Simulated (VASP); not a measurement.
Computed with LDA (Ceperley-Alder, Perdew-Zunger), VASP's LDA PAW potentials (set 64) (plane waves; VASP).

A VASP calculation is set up with these files.

### KPOINTS
```
Automatic mesh
0
Gamma
8 8 8
0.5 0.5 0.5
```

### INCAR
```
! general
SYSTEM =ZrN
PREC   =Accurate
ENCUT  =200
LREAL  =.FALSE.
LASPH  =.TRUE.   ! aspherical one-centre terms

! electronic loop
EDIFF  =1E-03
NELM   =100   ! most electronic steps
ALGO   =Normal   ! blocked Davidson
LMAXMIX=4

! smearing
ISMEAR =0   ! Gaussian
SIGMA  =0.05   ! width (eV)

! ions
ISIF   =2

! output
LWAVE  =.FALSE.
LCHARG =.FALSE.
```

**POSCAR**
```
ZrN
2.3316620
  0.0000000000   1.0000000000   1.0000000000
  1.0000000000   0.0000000000   1.0000000000
  1.0000000000   1.0000000000   0.0000000000
Zr N
1 1
Cartesian
  1.0000000000   1.0000000000   1.0000000000
  0.0000000000   0.0000000000   0.0000000000
```

POTCAR, in this order: Zr_sv N (LDA.64 set). Program: vasp_std.

The run wrote:

### OUTCAR
```
 ion  position               nearest neighbor table
   1  0.500  0.500  0.500-   2 2.33   2 2.33   2 2.33   2 2.33   2 2.33   2 2.33
   2  0.000  0.000  0.000-   1 2.33   1 2.33   1 2.33   1 2.33   1 2.33   1 2.33
  LATTYP: Found a face centered cubic cell.
 ALAT       =     4.6633240000
 Subroutine PRICEL returns:
 Original cell was already a primitive cell.
 Subroutine GETGRP returns: Found 48 space group operations
The static configuration has the point symmetry O_h .
The dynamic configuration has the point symmetry O_h .
 Subroutine INISYM returns: Found 48 space group operations
 Subroutine IBZKPT returns following result:
 Found     60 irreducible k-points:

 Following reciprocal coordinates:
            Coordinates               Weight
  0.062500  0.062500  0.062500      8.000000
  0.187500  0.062500  0.062500     24.000000
  0.312500  0.062500  0.062500     24.000000
  0.437500  0.062500  0.062500     24.000000
 -0.437500  0.062500  0.062500     24.000000
 -0.312500  0.062500  0.062500     24.000000
 -0.187500  0.062500  0.062500     24.000000
 -0.062500  0.062500  0.062500     24.000000
  0.187500  0.187500  0.062500     24.000000
  0.312500  0.187500  0.062500     48.000000
  0.437500  0.187500  0.062500     48.000000
 -0.437500  0.187500  0.062500     48.000000
 -0.312500  0.187500  0.062500     48.000000
 -0.187500  0.187500  0.062500     48.000000
 -0.062500  0.187500  0.062500     48.000000
  0.312500  0.312500  0.062500     24.000000
  0.437500  0.312500  0.062500     48.000000
 -0.437500  0.312500  0.062500     48.000000
 -0.312500  0.312500  0.062500     48.000000
 -0.187500  0.312500  0.062500     48.000000
 -0.062500  0.312500  0.062500     48.000000
  0.437500  0.437500  0.062500     24.000000
 -0.437500  0.437500  0.062500     48.000000
 -0.312500  0.437500  0.062500     48.000000
...
```

**OSZICAR**
```
       N       E                     dE             d eps       ncg     rms          rms(c)
DAV:   1     0.393610883106E+02    0.39361E+02   -0.54262E+03  1564   0.674E+02
DAV:   2    -0.205482557949E+02   -0.59909E+02   -0.57487E+02  1828   0.215E+02
DAV:   3    -0.240186842186E+02   -0.34704E+01   -0.34494E+01  2372   0.402E+01
DAV:   4    -0.240671345304E+02   -0.48450E-01   -0.48419E-01  1744   0.382E+00
DAV:   5    -0.240675315223E+02   -0.39699E-03   -0.39697E-03  1680   0.296E-01    0.249E+01
DAV:   6    -0.222627938356E+02    0.18047E+01   -0.63946E+00  1716   0.202E+01    0.115E+01
DAV:   7    -0.221104395423E+02    0.15235E+00   -0.39424E-01  1788   0.476E+00    0.557E+00
DAV:   8    -0.220651095810E+02    0.45330E-01   -0.95456E-02  1676   0.270E+00    0.401E-01
DAV:   9    -0.220648053404E+02    0.30424E-03   -0.13010E-02  1960   0.830E-01    0.208E-01
DAV:  10    -0.220643155391E+02    0.48980E-03   -0.22308E-03  1336   0.371E-01
   1 F= -.22064316E+02 E0= -.22063734E+02  d E =-.116377E-02
```

OUTCAR:
```
------------------------ aborting loop because EDIFF is reached ----------------------------------------
  FORCE on cell =-STRESS in cart. coord.  units (eV):
  Direction    XX          YY          ZZ          XY          YZ          ZX
  --------------------------------------------------------------------------------------
  Total      -16.3070225    -16.3070225    -16.3070225     -0.0000000     -0.0000000     -0.0000000
  in kB    -1030.5248617  -1030.5248617  -1030.5248617     -0.0000000     -0.0000000     -0.0000000
  external PRESSURE =   -1030.5248617 kB  Pullay stress =       0.0000000 kB
  volume of cell :       25.35
      direct lattice vectors                 reciprocal lattice vectors
     0.000000000  2.331662000  2.331662000    -0.214439314  0.214439314  0.214439314
     2.331662000  0.000000000  2.331662000     0.214439314 -0.214439314  0.214439314
     2.331662000  2.331662000  0.000000000     0.214439314  0.214439314 -0.214439314
  FREE ENERGIE OF THE ION-ELECTRON SYSTEM (eV)
  ---------------------------------------------------
  free  energy   TOTEN  =       -22.0643155391 eV

  energy  without entropy=      -22.0631517733  energy(sigma->0) =      -22.06373366
```
(Selected blocks of OUTCAR.)

File OUTCAR:
```
 val. band max:       11.2136861361   @ k =   0.1875   0.0625   0.0625

 cond. band min:      11.3286544818   @ k =  -0.1875   0.1875   0.0625


 Fermi energy:        11.2151800662

 k-point     1 :       0.0625    0.0625    0.0625
  band No.  band energies     occupation
      1     -38.2118      2.00000
      2     -16.0557      2.00000
      3     -16.0172      2.00000
      4     -16.0172      2.00000
      5      -5.4189      2.00000
      6       8.2661      2.00000
      7       8.3938      2.00000
      8       8.3938      2.00000
      9      10.8968      2.00000
     10      10.8968      2.00000
     11      10.9023      2.00000
     12      12.9055      0.00000

 k-point     2 :       0.1875    0.0625    0.0625
  band No.  band energies     occupation
      1     -38.1903      2.00000
      2     -16.2185      2.00000
      3     -16.0516      2.00000
      4     -16.0127      2.00000
      5      -5.0639      2.00000
      6       7.1009      2.00000
      7       7.4829      2.00000
      8       7.9089      2.00000
      9      11.1691      1.80766
     10      11.2137      1.03370
     11      11.8615      0.00000
     12      13.3085      0.00000

 k-point     3 :       0.3125    0.0625    0.0625
  band No.  band energies     occupation
      1     -38.1482      2.00000
      2     -16.5752      2.00000
      3     -16.0783      2.00000
      4     -16.0286      2.00000
      5      -4.4122      2.00000
      6       5.4611      2.00000
      7       6.5472      2.00000
      8       6.9035      2.00000
      9      11.8349      0.00000
     10      12.1315      0.00000
     11      13.0321      0.00000
     12      15.0997      0.00000

 k-point     4 :       0.4375    0.0625    0.0625
  band No.  band energies     occupation
      1     -38.1101      2.00000
      2     -16.8986      2.00000
      3     -16.1029      2.00000
      4     -16.0611      2.00000
      5      -3.8318      2.00000
      6       4.2012      2.00000
...
```

At this cut-off the stress carries a Pulay error, which pulls relaxed volumes low.

The structure comes from a computed database's ZrN entry; how it stands against other phases isn't given here. The cell was not relaxed at this level. The run is one of a series of settings (EDIFF = 1E-03, ENCUT = 200 against the base run), some of them coarse on purpose. The electron count is odd and the run is not spin-polarised, which forces a metal.
